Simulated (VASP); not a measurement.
# Si62P (a cell with a defect) in VASP: single point with PBE+D3(BJ)

Aim: the single point of Si62P (a cell with a defect) with PBE+D3(BJ).

All numbers are computed with VASP 6.6.1; they aren't measurements. Logs are shortened: lines on timing, memory, paths and dates and some standing lists are left out, and cuts for length are marked.

**1. The cell of the first run**

The cell holds a defect, 63 atoms: a = 10.860 Å, b = 10.860 Å, c = 10.860 Å, α = 90.00°, β = 90.00°, γ = 90.00°.

**2. Single point, PBE+D3(BJ), collinear spin**

File INCAR:

```
SYSTEM = Si62P
PREC = Accurate
ENCUT = 520
EDIFF = 1E-6
ISMEAR = -1
SIGMA = 0.02
LREAL = Auto
LASPH = .TRUE.
NELM = 150
ALGO = Normal
ISIF = 2
LWAVE = .FALSE.
LCHARG = .FALSE.
ISPIN = 2
MAGMOM = 0 0 0 0 0 0 0 0 0 0 0 0 0 0 0 0 0 0 0 0 0 0 0 0 0 0 0 0 0 0 0 0 0 0 0 0 0 0 0 0 0 0 0 0 0 0 0 0 0 0 0 0 0 0 0 0 0 0 0.16 0 0 0 0
LORBIT = 11
GGA = PE
IVDW = 12
NBANDS = 168
```

File KPOINTS:

```
Automatic mesh
0
G
  1 1 1
  0 0 0
```

File POSCAR:

```
Si62P
1.0
   10.8600000000      0.0000000000      0.0000000000
    0.0000000000     10.8600000000      0.0000000000
    0.0000000000      0.0000000000     10.8600000000
Si P
62 1
Direct
    0.5015907919     -0.0019844383     -0.0007763352
    0.6257806630      0.1251716390      0.1248283610
    0.7503763352      0.2499108656      0.0000891344
    0.8744719153      0.3782437385      0.1265976059
    0.7521322284     -0.0000436464      0.2500436464
    0.8763405157      0.1270639042      0.3736594843
    0.0006620626      0.0006620626     -0.0022941068
    0.1256076427      0.1256076427      0.1243923573
    0.2498471455      0.2498471455      0.0001528545
    0.3743058932      0.3743058932      0.1270511050
    0.4987766114      0.4987766114      0.0024258748
    0.6250157459      0.6250157459      0.1258389503
    0.7499246777      0.7499246777      0.0006339779
    0.8763405157      0.8763405157      0.1229360958
    0.2522941068      0.0006620626      0.2493379374
    0.3782437385      0.1234023941      0.3755280847
    0.5015907919      0.2507763352      0.2519844383
    0.6256191529      0.3779385820      0.3788684162
    0.7498713628      0.5055464088      0.2555192449
    0.8702632597      0.6395689687      0.3797367403
    0.5055464088     -0.0055192449      0.5001286372
    0.6250157459      0.1241610497      0.6249842541
    0.7499246777      0.2493660221      0.5000753223
    0.8711315838      0.3779385820      0.6243808471
    0.7498713628     -0.0055192449      0.7444535912
    0.8744719153      0.1234023941      0.8717562615
   -0.0019844383      0.5015907919     -0.0007763352
    0.1251716390      0.6257806630      0.1248283610
    0.2499108656      0.7503763352      0.0000891344
    0.3782437385      0.8744719153      0.1265976059
    0.0006620626      0.2522941068      0.2493379374
    0.1234023941      0.3782437385      0.3755280847
    0.2507763352      0.5015907919      0.2519844383
    0.3779385820      0.6256191529      0.3788684162
    0.5055464088      0.7498713628      0.2555192449
    0.6395689687      0.8702632597      0.3797367403
   -0.0000436464     -0.0000436464      0.4978677716
    0.1251716390      0.1251716390      0.6242193370
    0.2499108656      0.2499108656      0.4996236648
    0.3735879374      0.3735879374      0.6274661142
    0.5010742173      0.5010742173      0.5089102210
    0.8702632597      0.8702632597      0.6104310313
    0.2507763352     -0.0019844383      0.7484092081
    0.3743058932      0.1229488950      0.8756941068
    0.4987766114      0.2475741252      0.7512233886
    0.6225338858      0.3735879374      0.8764120626
    0.7410897790      0.5010742173      0.7489257827
    0.8711315838      0.6256191529      0.8720614180
   -0.0000436464      0.7521322284      0.2500436464
    0.1270639042      0.8763405157      0.3736594843
   -0.0055192449      0.5055464088      0.5001286372
    0.1241610497      0.6250157459      0.6249842541
    0.2493660221      0.7499246777      0.5000753223
    0.3779385820      0.8711315838      0.6243808471
   -0.0019844383      0.2507763352      0.7484092081
    0.1229488950      0.3743058932      0.8756941068
    0.2475741252      0.4987766114      0.7512233886
    0.3735879374      0.6225338858      0.8764120626
    0.5010742173      0.7410897790      0.7489257827
    0.6256191529      0.8711315838      0.8720614180
   -0.0055192449      0.7498713628      0.7444535912
    0.1234023941      0.8744719153      0.8717562615
    0.6274985267      0.6274985267      0.6225014733
```

Potentials or basis: VASP PAW PBE potentials, release 64 (Si, P).

Launch:

```console
> cat potpaw_PBE.64/Si/POTCAR potpaw_PBE.64/P/POTCAR > POTCAR
> mpirun -np 1 vasp_gam > vasp.out
```

OUTCAR:

```text
SYSTEM = Si62P
   PREC = Accurate
   ENCUT = 520
   EDIFF = 1E-6
   ISMEAR = -1
   LREAL = Auto
   LASPH = .TRUE.
   NELM = 150
   ISIF = 2
   ISPIN = 2
   LORBIT = 11
   GGA = PE
   IVDW = 12
 IVDW          = 12

 ion  position               nearest neighbor table
   1  0.502  0.998  0.999-  30 2.35  44 2.36   2 2.36  60 2.37
   2  0.626  0.125  0.125-   3 2.35   5 2.36   1 2.36  17 2.36
   3  0.750  0.250  0.000-   2 2.35  46 2.35  26 2.38   4 2.38
   4  0.874  0.378  0.127-  27 2.35  31 2.35   3 2.38  19 2.39
   5  0.752  1.000  0.250-  36 2.34  14 2.35   6 2.35   2 2.36
   6  0.876  0.127  0.374-  31 2.34   5 2.35  37 2.35  23 2.35
[... 54 lines left out ...]
  61  0.994  0.750  0.744-  52 2.35  48 2.35  42 2.38  62 2.39
  62  0.123  0.874  0.872-  43 2.35   7 2.35  29 2.38  61 2.39
  63  0.627  0.627  0.623-  41 2.30  47 2.30  59 2.30

  LATTYP: Found a simple cubic cell.
 ALAT       =    10.8600000000

  Lattice vectors:

 A1 = (  10.8600000000,   0.0000000000,   0.0000000000)
 A2 = (   0.0000000000,  10.8600000000,   0.0000000000)
 A3 = (   0.0000000000,   0.0000000000,  10.8600000000)

Analysis of symmetry for initial positions (statically):
=====================================================================
 Subroutine PRICEL returns:
 Original cell was already a primitive cell.

 Routine SETGRP: Setting up the symmetry group for a
 simple cubic supercell.

 Subroutine GETGRP returns: Found  6 space group operations
 (whereof  2 operations were pure point group operations)
 out of a pool of 48 trial point group operations.

The static configuration has the point symmetry C_1h.
 The point group associated with its full space group is C_3v.

Analysis of symmetry for dynamics (positions and initial velocities):
=====================================================================
 Subroutine PRICEL returns:
 Original cell was already a primitive cell.

 Routine SETGRP: Setting up the symmetry group for a
 simple cubic supercell.

 Subroutine GETGRP returns: Found  6 space group operations
 (whereof  2 operations were pure point group operations)
 out of a pool of 48 trial point group operations.

The dynamic configuration has the point symmetry C_1h.
 The point group associated with its full space group is C_3v.

Analysis of structural, dynamic, and magnetic symmetry:
=====================================================================
 Subroutine PRICEL returns:
 Original cell was already a primitive cell.

[... 248 lines left out ...]
  ext. energy  EPLUGINS =         0.00000000
  ---------------------------------------------------
  free energy    TOTEN  =      -332.87351062 eV

  energy without entropy =     -332.84538581  energy(sigma->0) =     -332.85944821

 E-fermi :   6.2403     XC(G=0):  -9.3335

 val. band max:        5.8454233041   @ k =   0.0000   0.0000   0.0000
 cond. band min:       6.2403347484   @ k =   0.0000   0.0000   0.0000
 fundamental gap:      0.3949114443
 Fermi energy:         6.2402821050

 spin component 1

 k-point     1 :       0.0000    0.0000    0.0000
  band No.  band energies     occupation
      1      -6.3295      1.00000
      2      -5.7474      1.00000
      3      -5.1561      1.00000
      4      -5.1561      1.00000
      5      -5.1304      1.00000
      6      -5.1304      1.00000
[... 130 lines left out ...]
    137       6.8473      0.00000
    138       6.9361      0.00000
 Fermi energy:         6.2402821050

 spin component 2

 k-point     1 :       0.0000    0.0000    0.0000
  band No.  band energies     occupation
      1      -6.3194      1.00000
      2      -5.7389      1.00000
      3      -5.1453      1.00000
      4      -5.1453      1.00000
      5      -5.1178      1.00000
      6      -5.1178      1.00000
[... 130 lines left out ...]
    137       6.8600      0.00000
    138       6.9529      0.00000
 [bands above 138 left out]

------------------------ aborting loop because EDIFF is reached ----------------------------------------

 Edisp (eV)  -19.87280

 E6    (eV) :   -11.6467

 E8    (eV) :    -8.2261

  FORCE on cell =-STRESS in cart. coord.  units (eV):
  Direction    XX          YY          ZZ          XY          YZ          ZX
  --------------------------------------------------------------------------------------
  -------------------------------------------------------------------------------------
  Total      -5.55266    -5.55019    -5.55266     5.72407    -5.72407    -5.72779
  in kB      -6.94580    -6.94270    -6.94580     7.16022    -7.16022    -7.16487
  external pressure =       -6.94 kB  Pullay stress =        0.00 kB

 VOLUME and BASIS-vectors are now :
 -----------------------------------------------------------------------------
  energy-cutoff  :      520.00
  volume of cell :     1280.82
      direct lattice vectors                 reciprocal lattice vectors
    10.860000000  0.000000000  0.000000000     0.092081031  0.000000000  0.000000000
     0.000000000 10.860000000  0.000000000     0.000000000  0.092081031  0.000000000
     0.000000000  0.000000000 10.860000000     0.000000000  0.000000000  0.092081031

 POSITION                                       TOTAL-FORCE (eV/Angst)
 -----------------------------------------------------------------------------------
      5.44728     10.83845     10.85157         0.001433     -0.001211     -0.005321
      6.79598      1.35936      1.35564        -0.002869     -0.003039      0.003104
      8.14909      2.71403      0.00097        -0.005029     -0.003440      0.003387
      9.49677      4.10773      1.37485         0.000670     -0.006126     -0.003113
      8.16816     10.85953      2.71547        -0.003601      0.000873     -0.000949
      9.51706      1.37991      4.05794         0.000981     -0.002626     -0.000981
[... 55 lines left out ...]
      1.34015      9.49677      9.46727         0.003117      0.000863      0.006154
      6.81463      6.81463      6.76037        -0.012329     -0.012288      0.012329
 -----------------------------------------------------------------------------------
    total drift:                               -0.008178     -0.008209      0.008178

  FREE ENERGIE OF THE ION-ELECTRON SYSTEM (eV)
  ---------------------------------------------------
  free  energy   TOTEN  =      -352.7463137585 eV

  energy  without entropy=     -352.7181889456  energy(sigma->0) =     -352.73225135

 total charge

# of ion       s       p       d       tot
------------------------------------------
    1        0.738   0.954   0.000   1.692
    2        0.741   0.947   0.000   1.688
    3        0.744   0.943   0.000   1.688
    4        0.744   0.940   0.000   1.684
    5        0.739   0.958   0.000   1.697
    6        0.739   0.962   0.000   1.701
[... 55 lines left out ...]
   62        0.744   0.940   0.000   1.684
   63        1.051   1.466   0.000   2.518
--------------------------------------------------
tot         47.060  60.141   0.000 107.201

 magnetization (x)

# of ion       s       p       d       tot
------------------------------------------
    1        0.000   0.001   0.000   0.001
    2        0.001   0.005   0.000   0.005
    3       -0.000   0.004   0.000   0.004
    4        0.001   0.005   0.000   0.006
    5        0.001   0.002   0.000   0.002
    6        0.001  -0.000   0.000   0.000
[... 55 lines left out ...]
   62        0.001   0.005   0.000   0.006
   63       -0.000   0.005   0.000   0.004
--------------------------------------------------
tot          0.087   0.268   0.000   0.355
```

Wall time 9.9 min (1 thread of Intel Xeon Platinum 8375C at 2.90GHz (Ice Lake), shared host); peak memory 1.5 GiB.

Results:

```
Free energy                                           : -352.7463 eV
Pressure                                              : -0.7 GPa
Largest force                                         : 0.021 eV/Å
Band gap on the k mesh                                : zero (filled and empty bands touch)
Net moment                                            : 1.00 μB per cell
Site moments                                          : Si +0.00, +0.01, -0.00, +0.07 (each value once); P +0.00 μB
Valence electrons inside the program's atomic spheres : Si 1.69, 1.68, 1.70, 1.63, 1.67 (each value once); P 2.52
Dispersion energy per atom                            : -0.315 eV
```

Forces in eV/Å, atoms in the order of the input:
```
Si   0.001 -0.001 -0.005
Si  -0.003 -0.003  0.003
Si  -0.005 -0.003  0.003
Si   0.001 -0.006 -0.003
Si  -0.004  0.001 -0.001
Si   0.001 -0.003 -0.001
Si   0.001  0.001 -0.002
Si  -0.001 -0.001  0.001
Si  -0.004 -0.004  0.004
Si  -0.002 -0.002 -0.004
Si   0.000  0.000  0.000
Si   0.002  0.002 -0.001
Si  -0.002 -0.002  0.005
Si   0.001  0.001  0.003
Si   0.002  0.001 -0.001
Si  -0.006  0.003 -0.001
Si   0.001  0.005  0.001
Si   0.004  0.003  0.000
Si   0.001 -0.001 -0.001
Si   0.001 -0.008 -0.001
Si  -0.001  0.001 -0.001
Si   0.002  0.001 -0.002
Si  -0.002 -0.005  0.002
Si   0.000  0.003 -0.004
Si   0.001  0.001  0.001
Si   0.001  0.003  0.006
Si  -0.001  0.001 -0.005
Si  -0.003 -0.003  0.003
Si  -0.003 -0.005  0.003
Si  -0.006  0.001 -0.003
Si   0.001  0.002 -0.001
Si   0.003 -0.006 -0.001
Si   0.005  0.001  0.001
Si   0.002  0.004  0.000
Si  -0.001  0.001 -0.001
Si  -0.008  0.002 -0.001
Si   0.001  0.001  0.004
Si  -0.003 -0.003  0.003
Si  -0.003 -0.003  0.005
Si   0.002  0.002 -0.008
Si   0.009  0.009  0.004
Si   0.001  0.002  0.008
Si   0.005 -0.001 -0.001
Si  -0.002  0.004  0.002
Si   0.000  0.000  0.000
Si   0.008  0.002 -0.002
Si  -0.004  0.009 -0.009
Si   0.000  0.004 -0.002
Si   0.001 -0.004 -0.001
Si  -0.003  0.001 -0.001
Si   0.001 -0.001 -0.001
Si   0.001  0.002 -0.002
Si  -0.005 -0.002  0.002
Si   0.003  0.000 -0.004
Si  -0.001  0.005 -0.001
Si   0.004 -0.002  0.002
Si   0.000  0.000  0.000
Si   0.002  0.008 -0.002
Si   0.009 -0.004 -0.009
Si   0.004  0.000 -0.003
Si   0.001  0.001  0.001
Si   0.003  0.001  0.006
P   -0.012 -0.012  0.012
```

Stress tensor (GPa, compression positive):
```
-0.69  0.72 -0.72
 0.72 -0.69 -0.72
-0.72 -0.72 -0.69
```

Caveat: the k points lie up to 0.58 Å⁻¹ apart.

The gap in the log of VASP goes by the Fermi energy; the results here count the filled bands.